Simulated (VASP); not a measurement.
An input for the unnamed code (written as the equivalent of a VASP run, and not itself run):

Unnamed-code input:
```yaml
crystal:
  lattice:
    - [0.0000000, 2.3205728, 2.2750714]
    - [2.3205728, 0.0000000, 2.2750714]
    - [2.3205728, 2.3205728, 0.0000000]
  atoms:
    - { symbol: Ga, position: [0.0000000, 0.0000000, 0.0000000] }
    - { symbol: N, position: [0.2500000, 0.2500000, 0.2500000] }
kpoints:
  mp_grid: { grid: [10, 10, 10] }
hamiltonian:
  xc: pbe
  pseudopotentials: { kind: paw }
scf:
  occupations: { method: gaussian, width: 0.05 }
  max_iter: 100
relax:
  max_steps: 30
  f_tol: 0.01
output: { forces: true, stress: true, eigenvalues: true }
```

Task: Translate this input to VASP (INCAR, KPOINTS, POSCAR, choice of POTCAR).

Result: One answer among several that fit: 
### INCAR
```
LASPH = T   # aspherical one-centre terms
LMAXMIX = 4   # l cut-off of mixed one-centre charges
ISMEAR = 0
SYSTEM = GaN
LCHARG = F
NSW = 30
EDIFF = 1E-7
EDIFFG = -0.01
ISIF = 2   # forces and stress, cell fixed
LREAL = F   # projection in real space or not
ENCUT = 600
GGA = PE
ALGO = Normal
SIGMA = 0.05
IBRION = 2   # conjugate gradients
PREC = Accurate
LWAVE = F
NELM = 100   # most electronic steps
```

File KPOINTS:
```
Automatic mesh
0
Gamma
10 10 10
0 0 0
```

File POSCAR:
```
GaN
1
    0.0000000000     2.3205727994     2.2750713720
    2.3205727994     0.0000000000     2.2750713720
    2.3205727994     2.3205727994     0.0000000000
Ga N
1 1
Direct
  0.0000000000   0.0000000000   0.0000000000
  0.2500000000   0.2500000000   0.2500000000
```

POTCAR, in this order: Ga_d N (PBE.64 set). Program: vasp_std.

The two are equivalent in intent, not identical: each code has its own PAW files, so the cut-off isn't converted (ENCUT is set for VASP's; basis.ecutwfc is left out, and the unnamed code then takes the one that its files recommend); the unnamed code stops its SCF on the density residual and VASP on the energy change (EDIFF).

The compound is GaN in the zinc blende structure, a metastable form; wurtzite is the usual one. This cell was strained or had an atom moved on purpose.
